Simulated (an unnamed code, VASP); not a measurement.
## NbB2 (NbB2 strained to the junction's net) in two plane-wave programs

Wanted: the spread between two codes on one cell, functional and k mesh. The structure shown is the end of the unnamed-code relaxation below.

Calculated with the unnamed code; plane waves, with VASP 6.6.1 beside it; PBE with D3(BJ).

## (1) Set-up

It takes space group P6/mmm (No. 191, hexagonal). The conventional cell has a = 3.120 Å, b = 3.120 Å, c = 3.264 Å, α = 90.00°, β = 90.00°, γ = 120.00°. Nb has 12 B at 2.43 Å nearest. Nearest to B lie 3 B at 1.80 Å and 6 Nb at 2.43 Å. Farther neighbours are not listed.

Coordinates:

```cif
data_structure
_symmetry_space_group_name_H-M 'P 1'
_symmetry_Int_Tables_number 1
_cell_length_a 3.1200
_cell_length_b 3.1200
_cell_length_c 3.2636
_cell_angle_alpha 90.000
_cell_angle_beta 90.000
_cell_angle_gamma 120.000
_cell_volume 27.51
loop_
_atom_site_label
_atom_site_type_symbol
_atom_site_fract_x
_atom_site_fract_y
_atom_site_fract_z
_atom_site_occupancy
Nb1 Nb 0.00000 0.00000 0.00000 1
B2 B 0.33333 0.66667 0.50000 1
B3 B 0.66667 0.33333 0.50000 1
```

## (2) the unnamed code: relaxation, PBE with D3(BJ)

The unnamed code runs on its default PAW (the set named soft_2) files.

This run makes the geometry at which the two programs are then compared.

input.yaml reads:

```yaml
crystal:
  lattice:
    - [3.12, 0.0, 0.0]
    - [-1.56, 2.7019992598, 0.0]
    - [0.0, 0.0, 3.3125273312]
  atoms:
    - { symbol: Nb, position: [0.0, 0.0, 0.0] }
    - { symbol: B, position: [0.3333333333, 0.6666666667, 0.5] }
    - { symbol: B, position: [0.6666666667, 0.3333333333, 0.5] }
kpoints:
  mp_grid: { grid: [12, 12, 9] }
scf:
  occupations: { method: fermi_dirac, width: 0.1 }
  max_iter: 150
hamiltonian:
  xc: pbe
  dispersion: d3bj
relax:
  f_tol: 0.01
  max_steps: 40
  cell: { fix: [a, b, angles] }
```

Command:

```bash
> dft run input.yaml --threads 4 --pin off --max-ram 16384MiB --backend cpu --events-out ev --progress --plain --runs-dir out
```

Numbers of over 12 decimals in the logs are rounded to 6 here.

The program printed:

```text
Engine: dft, aarch64-unknown-linux-gnu
Pseudopotentials: kind: paw
Pseudopotential: Nb, paw, valence charge 13, recommended cutoff 420 eV (normal), Nb.paw
Pseudopotential: B, paw, valence charge 3, recommended cutoff 420 eV (normal), B.paw
Functional definition: PBE
  parameter kappa = 0.804
  parameter beta = 0.066725
  exchange = pbe_x(kappa = kappa, mu = beta*pi^2/3)
  correlation = pbe_c(beta = beta)
Crystal: 3 atoms, lattice volume = 27.925 Å³
Basis set: ecut = 420 eV, 551 PW (Γ), exchange–correlation on 48×48×48 points (8 copies of the dense FFT grid, shifted against one another)
Bands: 14, of which v1, the nominal top of the filled ones, is band 10 counted from 1 (9 counted from 0)
Symmetry: 24 space group operations
Space group: P6/mmm (ITA 191), of the structure as read, at distance tolerance 3.0e-5 Å
k-points: 95 of 1296
Non-local potential: Nb, projectors of the file, l = 0: 3, l = 1: 2, l = 2: 2, l = 3: 1
Non-local potential: B, projectors of the file, l = 0: 2, l = 1: 2, l = 2: 1
PAW form: soft (Blöchl's): semilocal exchange-correlation on the pseudo side does not see the compensation charge
PAW one-centre angular grid: Nb, 590 points (default); XC on 64 Gauss nodes
PAW one-centre angular grid: B, 110 points (default); XC on 64 Gauss nodes
Initial density: superposition of atomic densities (neutral atoms: chi_scale 0, normalization atom), corrected by the library's trained network
Initial wavefunctions: pseudopotential atomic-orbital guess
Functional: x = pbe(κ = 0.804, μ = 0.219515), c = pbe(β = 0.066725)
SCF iter   1: F=—  HF=-4867.657818 eV  |F-HF|=—  |Δ(HF+E_count)|=         —  Δρ=1.39e-3  dr2=2.92e-4  ethr=1.77e-3  ⟨swp⟩=5.1  Hψ=7081  notcnv=0
preconditioner: auto → none  [metal: Δε(μ)=0.041 eV  Ē_g=9.277 eV  σ=0.100 eV  W_gap=0.10  n_scr=8 (ndim 8)  ℏωp=23.3 eV  f_vac=0.000  D(μ)=1.07/eV (n_scr^D=8)  sad-step TF]
SCF iter   2: F=—  HF=-4867.657586 eV  |F-HF|=—  |Δ(HF+E_count)|=   2.32e-4  Δρ=8.22e-4  dr2=1.33e-4  ethr=1.54e-6  ⟨swp⟩=2.0  Hψ=2449  notcnv=0
SCF iter   3: F=—  HF=-4867.657594 eV  |F-HF|=—  |Δ(HF+E_count)|=   8.72e-6  Δρ=2.82e-4  dr2=1.34e-5  ethr=7.03e-7  ⟨swp⟩=2.0  Hψ=2144  notcnv=0
SCF iter   4: F=—  HF=-4867.657590 eV  |F-HF|=—  |Δ(HF+E_count)|=   4.63e-6  Δρ=9.55e-5  dr2=1.21e-6  ethr=7.04e-8  ⟨swp⟩=2.2  Hψ=2148  notcnv=0
SCF iter   5: F=—  HF=-4867.657589 eV  |F-HF|=—  |Δ(HF+E_count)|=   4.03e-7  Δρ=3.30e-5  dr2=1.72e-7  ethr=6.37e-9  ⟨swp⟩=2.0  Hψ=2240  notcnv=0
SCF iter   6: F=-4867.657589 eV  HF=-4867.657589 eV  |F-HF|=1.08e-8  |Δ(HF+E_count)|=   7.29e-8  Δρ=1.07e-5  dr2=1.53e-8  ethr=5.26e-10  ⟨swp⟩=4.0  Hψ=3947  notcnv=0
SCF 1 converged in 6 iterations: F = -4867.657589 eV  dr2 = 1.53e-8
  greatest PAW one-centre occupation: 0.998 electrons in one spin orbital (limit 2), on the Nb atom at site 0 (counted from 0), in its partial waves of l = 0
relax step   1: F+E_penalty+E_count = -4867.65758927 eV  Δ(F+E_penalty+E_count) = +0.000e0 eV  max|allowed force component| = 4.009e-16 eV/Å  Δτ_max = 0.0000 Å  P = -8.689 GPa  Ω = 27.925 Å³  fix = [a, b, alpha, beta, gamma]  reactions: a -9.728, b -9.728 GPa  (6 SCF iters, dr2 threshold 1.00e-7 eV, accepted)
[...]
relax step   2: F+E_penalty+E_count = -4867.66576179 eV  Δ(F+E_penalty+E_count) = -8.173e-3 eV  max|allowed force component| = 4.009e-16 eV/Å  Δτ_max = 0.0000 Å  P = -3.248 GPa  Ω = 27.363 Å³  energy of the carried Pulay correction = +7.068e-4 eV  fix = [a, b, alpha, beta, gamma]  reactions: a -6.154, b -6.154 GPa  (6 SCF iters, dr2 threshold 3.00e-7 eV, accepted)
[...]
relax step   3: F+E_penalty+E_count = -4867.66674861 eV  Δ(F+E_penalty+E_count) = -9.868e-4 eV  max|allowed force component| = 1.419e-16 eV/Å  Δτ_max = 0.0000 Å  P = -4.836 GPa  Ω = 27.520 Å³  energy of the carried Pulay correction = +5.078e-4 eV  fix = [a, b, alpha, beta, gamma]  reactions: a -7.191, b -7.191 GPa  (6 SCF iters, dr2 threshold 3.00e-7 eV, accepted)
[...]
relax step   4: F+E_penalty+E_count = -4867.66676096 eV  Δ(F+E_penalty+E_count) = -1.235e-5 eV  max|allowed force component| = 1.604e-16 eV/Å  Δτ_max = 0.0000 Å  P = -4.763 GPa  Ω = 27.513 Å³  energy of the carried Pulay correction = +5.172e-4 eV  fix = [a, b, alpha, beta, gamma]  reactions: a -7.143, b -7.143 GPa  (6 SCF iters, dr2 threshold 4.03e-8 eV, accepted)
[...]
relax step   5: F+E_penalty+E_count = -4867.66628725 eV  Δ(F+E_penalty+E_count) = +4.737e-4 eV  max|allowed force component| = 1.604e-16 eV/Å  Δτ_max = 0.0000 Å  P = -4.785 GPa  Ω = 27.513 Å³  fix = [a, b, alpha, beta, gamma]  reactions: a -7.157, b -7.157 GPa  stress off target by 4.21e-2 GPa on what of the cell is left free  SCF on the basis re-selected at this cell (its energy is not comparable with the rows above)  (8 SCF iters)
basis re-selected at this cell: Δ(F+E_penalty+E_count) = +4.737e-4 eV, ΔP = -0.022 GPa vs the last step (what re-selecting the basis moved, of the pressure what is left beyond the Pulay correction that the steps carried, after the strain that the cell walked since its last selection, with what the two solves' SCF thresholds leave and, on support functions, any second-order correction that the steps lacked; it is no m [...]
SCF converged after 8 iterations
Free energy (F): -4867.666287 eV
Harris-Foulkes:  -4867.666287 eV  (|F-HF|=9.09e-13)
Internal energy: -4867.633154 eV  (E = F + TS)
E sigma→0 (E₀):  -4867.649721 eV
Entropy (-TS):   -0.033133 eV (-11.044 meV/atom)
Fermi energy:    18.616480 eV
--- Per-component energies (eV) ---
  E_band       = -16.869349
  E_kinetic    = 498.120067
  E_local      = -704.164240  (includes V_loc(G=0)·N_el)
  E_nonlocal   = 140.537644
  E_hartree    = 227.250634
  E_xc         = -242.864065
  E_vxc        = -293.418446  (∫ρ·V_xc dr)
  E_paw        = -3230.355425  (= ΣΔE_a)
  E_vpaw       = -112.445646  (= ΣTr[D̂ρ^β])
  E_aug_tail   = 0.000004  (compensation charges beyond the density's cutoff)
  E_ewald      = -1554.802444
  E_disp       = -1.355329  (pairwise vdW)
  E_smearing   = -0.033133  (= −TS)
  E_closure    = 0.000000  (closes the sum)
  Σ components = -4867.666287   (vs F -4867.666287, Δ=0.00e0)
--- Forces (eV/Å), atoms counted from 1 ---
  atom   1  Nb     0.00000000    -0.00000000     0.00000000
  atom   2  B     -0.00000000    -0.00000000    -0.00000000
  atom   3  B     -0.00000000     0.00000000     0.00000000
  max |Σ_I F_I| component: 1.30e-16 eV/Å
--- Stress (GPa, compression-positive) ---
       -7.156517       0.000000      -0.000000
        0.000000      -7.156517      -0.000000
       -0.000000      -0.000000      -0.042102
  P = ⅓ Tr σ = -4.7850 GPa (-47.850 kbar)
--- Relaxed structure (4 steps of the walk, 4 accepted, 1 SCFs on fresh bases) ---
  F+E_penalty+E_count = -4867.66628725 eV   max|allowed force component| = 1.604e-16 eV/Å   (the final SCF, on the basis selected at the relaxed cell)
  cell:  # Å, volume = 27.5126 Å³
    - [3.120000, 0, 0.0]
    - [-1.560000, 2.701999, 0.0]
    - [0.0, 0.0, 3.263565]
  atoms:
    - { symbol: Nb, position: [0, 0, 0.0] }
    - { symbol: B, position: [0.333333, 0.666667, 0.500000] }
    - { symbol: B, position: [0.666667, 0.333333, 0.500000] }
```

The job ended after 2.9 s (4 threads of Arm Neoverse V2, shared host; peak memory 0.34 GiB).

## (3) VASP: single point, PBE with D3(BJ)

The same cell, functional, mesh and smearing now go to VASP, with its own data sets.

Lines of VASP's logs that name or quote its potential files are left out.

INCAR reads:

```
  PREC = Accurate
  ENCUT = 520
  EDIFF = 1E-6
  ISMEAR = -1
  SIGMA = 0.1
  LREAL = F
  LASPH = T
  NELM = 60
  ALGO = Normal
  ISIF = 2
  LWAVE = F
  LCHARG = F
  GGA = PE
  IVDW = 12
  NBANDS = 16
```

POSCAR reads:

```
NbB2
1.0
    3.1200000000      0.0000000000      0.0000000000
   -1.5600000000      2.7019992598      0.0000000000
    0.0000000000      0.0000000000      3.2635645471
Nb B
1 2
Direct
    0.0000000000      0.0000000000      0.0000000000
    0.3333333333      0.6666666667      0.5000000000
    0.6666666667      0.3333333333      0.5000000000
```

KPOINTS reads:

```
Automatic mesh
0
Gamma
  12 12 9
```

Potentials, in the order of the species: Nb_sv and B (PBE family, release 64).

Command:

```bash
> mpirun -np 1 vasp_std > vasp.out
```

The program printed:

```text
[banner, memory and clock lines left out]
POSCAR found type information on POSCAR NbB
 POSCAR found :  2 types and       3 ions
 LDA part: xc-table for (Slater+PW92), standard interpolation
 POSCAR, INCAR and KPOINTS ok, starting setup
 FFT: planning ... GRIDC
 FFT: planning ... GRID_SOFT
 FFT: planning ... GRID
 WAVECAR not read
 entering main loop
N       E                     dE             d eps       ncg     rms          rms(c)
DAV:   1     0.136059371220E+03    0.13606E+03   -0.99226E+03  3040   0.117E+03
DAV:   2    -0.231582659965E+02   -0.15922E+03   -0.15433E+03  3768   0.392E+02
DAV:   3    -0.289182696989E+02   -0.57600E+01   -0.56788E+01  4992   0.637E+01
DAV:   4    -0.290960979374E+02   -0.17783E+00   -0.17766E+00  3808   0.987E+00
DAV:   5    -0.291011731362E+02   -0.50752E-02   -0.50745E-02  4968   0.148E+00    0.119E+01
DAV:   6    -0.258055315095E+02    0.32956E+01   -0.12454E+01  4888   0.263E+01    0.286E+00
DAV:   7    -0.258319967833E+02   -0.26465E-01   -0.45586E-01  3624   0.577E+00    0.194E+00
DAV:   8    -0.258332787115E+02   -0.12819E-02   -0.56829E-02  5384   0.206E+00    0.251E-01
DAV:   9    -0.258324323818E+02    0.84633E-03   -0.73454E-03  4608   0.784E-01    0.137E-01
DAV:  10    -0.258323531800E+02    0.79202E-04   -0.49608E-04  3880   0.214E-01    0.458E-02
DAV:  11    -0.258323542359E+02   -0.10559E-05   -0.54582E-05  4360   0.714E-02    0.155E-02
DAV:  12    -0.258323541780E+02    0.57957E-07   -0.51786E-06  4176   0.185E-02
   1 F= -.27187345E+02 E0= -.27170788E+02  d E =-.331139E-01
```

From OUTCAR (step 3):

```text
 ion  position               nearest neighbor table
   1  0.000  0.000  0.000-   2 2.43   3 2.43   2 2.43   3 2.43   2 2.43   2 2.43   3 2.43   3 2.43
                             3 2.43   3 2.43   2 2.43   2 2.43
   2  0.333  0.667  0.500-   3 1.80   3 1.80   3 1.80   1 2.43   1 2.43   1 2.43   1 2.43   1 2.43
                             1 2.43
   3  0.667  0.333  0.500-   2 1.80   2 1.80   2 1.80   1 2.43   1 2.43   1 2.43   1 2.43   1 2.43
                             1 2.43

----------------------------------------------------------------------------------------

  volume of cell :      27.5126

  direct lattice vectors                    reciprocal lattice vectors
     3.120000000  0.000000000  0.000000000     0.320512821  0.185048163  0.000000000
    -1.560000000  2.701999260  0.000000000     0.000000000  0.370096326  0.000000000
     0.000000000  0.000000000  3.263564547     0.000000000  0.000000000  0.306413428

 Following reciprocal coordinates:
            Coordinates               Weight
  0.000000  0.000000  0.000000      1.000000
  0.083333  0.000000  0.000000      6.000000
  0.166667  0.000000  0.000000      6.000000
  0.250000  0.000000  0.000000      6.000000
  0.333333  0.000000  0.000000      6.000000
  0.416667  0.000000  0.000000      6.000000
  0.500000  0.000000  0.000000      3.000000
  0.083333  0.083333  0.000000      6.000000
  0.166667  0.083333  0.000000     12.000000
  0.250000  0.083333  0.000000     12.000000
  0.333333  0.083333  0.000000     12.000000
[...]
11      14.4929      0.00000
     12      15.5238      0.00000
     13      15.5678      0.00000
     14      19.2217      0.00000
     15      20.3934      0.00000
     16      21.1352      0.00000

 k-point    13 :       0.1667    0.1667    0.0000
  band No.  band energies     occupation
      1     -43.0722      2.00000
      2     -19.3011      2.00000
      3     -19.2019      2.00000
      4     -19.0219      2.00000
      5      -0.1103      2.00000
      6       5.6066      2.00000
      7       7.3210      2.00000
      8       8.2329      2.00000
      9       9.6615      2.00000
     10      12.4379      1.78047
     11      12.8906      0.16121
     12      14.9269      0.00000
     13      16.8895      0.00000
     14      18.2805      0.00000
     15      19.5089      0.00000
     16      20.4152      0.00000

 k-point    14 :       0.2500    0.1667    0.0000
  band No.  band energies     occupation
      1     -43.0541      2.00000
      2     -19.4204      2.00000
      3     -19.1755      2.00000
      4     -19.0909      2.00000
      5       0.7028      2.00000
      6       4.7757      2.00000
      7       6.6357      2.00000
      8       8.0280      2.00000
      9      10.2126      2.00000
     10      11.6378      1.99992
     11      12.6789      0.84309
     12      15.4994      0.00000
     13      17.3866      0.00000
     14      18.9805      0.00000
     15      19.6980      0.00000
     16      21.6040      0.00000

 k-point    15 :       0.3333    0.1667    0.0000
  band No.  band energies     occupation
      1     -43.0408      2.00000
      2     -19.5041      2.00000
      3     -19.1561      2.00000
      4     -19.1434      2.00000
      5       1.6534      2.00000
      6       3.8030      2.00000
      7       6.1819      2.00000
      8       7.9423      2.00000
      9      10.3898      2.00000
     10      11.0491      2.00000
     11      13.2390      0.00537
     12      15.4561      0.00000
     13      17.2718      0.00000
     14      20.0413      0.00000
     15      20.3104      0.00000
     16      21.5710      0.00000

 [... further k-points ...]

------------------------ aborting loop because EDIFF is reached ----------------------------------------

 Edisp (eV)   -1.35499

 E8    (eV) :    -0.5759

  FORCE on cell =-STRESS in cart. coord.  units (eV):
  Direction    XX          YY          ZZ          XY          YZ          ZX
  --------------------------------------------------------------------------------------
  augment    21.38111    21.38111    20.81484     0.00000     0.00000    -0.00000
  -------------------------------------------------------------------------------------
  Total      -1.28149    -1.28149    -0.08669     0.00000    -0.00000    -0.00000
  in kB     -74.62660   -74.62660    -5.04838     0.00000    -0.00000    -0.00000
  external pressure =      -51.43 kB  Pullay stress =        0.00 kB

 VOLUME and BASIS-vectors are now :
 -----------------------------------------------------------------------------
  energy-cutoff  :      520.00
  volume of cell :       27.51
      direct lattice vectors                 reciprocal lattice vectors
     3.120000000  0.000000000  0.000000000     0.320512821  0.185048163  0.000000000
    -1.560000000  2.701999260  0.000000000     0.000000000  0.370096326  0.000000000
     0.000000000  0.000000000  3.263564547     0.000000000  0.000000000  0.306413428

 POSITION                                       TOTAL-FORCE (eV/Angst)
 -----------------------------------------------------------------------------------
      0.00000      0.00000      0.00000         0.000000      0.000000      0.000000
     -0.00000      1.80133      1.63178        -0.000000     -0.000000      0.000000
      1.56000      0.90067      1.63178         0.000000      0.000000     -0.000000
 -----------------------------------------------------------------------------------
    total drift:                               -0.000000      0.000000      0.000000

  FREE ENERGIE OF THE ION-ELECTRON SYSTEM (eV)
  ---------------------------------------------------
  free  energy   TOTEN  =       -27.1873452443 eV

  energy  without entropy=      -27.1542313718  energy(sigma->0) =      -27.17078831

[... 9 further parts left out ...]
```

The run ends at a pressure of -5.14 GPa.

## (4) Differences

Known differences besides the potentials themselves: the cutoff is 420 eV in the unnamed code and 520 eV in VASP; the unnamed code's pressure holds a Pulay correction, VASP's none. Total energies have different zeros and are not compared.

Compared:

```csv
quantity,unnamed code,VASP,difference
pressure (GPa),-4.79,-5.14,+0.36
```

## (5) Outcome

| Item | Value |
| --- | --- |
| difference in pressure (single point, PBE with D3(BJ)) | 0.36 GPa |

**Reading.** The difference in pressure is 0.36 GPa (single point, PBE with D3(BJ)), within the 1 GPa picked in this series as the mark of a large difference. 1 further pair of this series is not shown here. How closely two codes agree says nothing of how well the functional describes the real material.

[Lines on the potential files, build, host, timing and source positions are cut from VASP's logs without a mark.]

[Logs are printed without paths, hosts, clocks, repeated set-up lines and the standing remarks that a program may print on its own settings, such as how far it seeks lower states.]

[Hosts, paths, dates, database ids (printed as entryN), source tags and the programs' standing remarks are cut or masked in the printed files.]

[VASP runs that did not converge can be left out without a line of their own.]
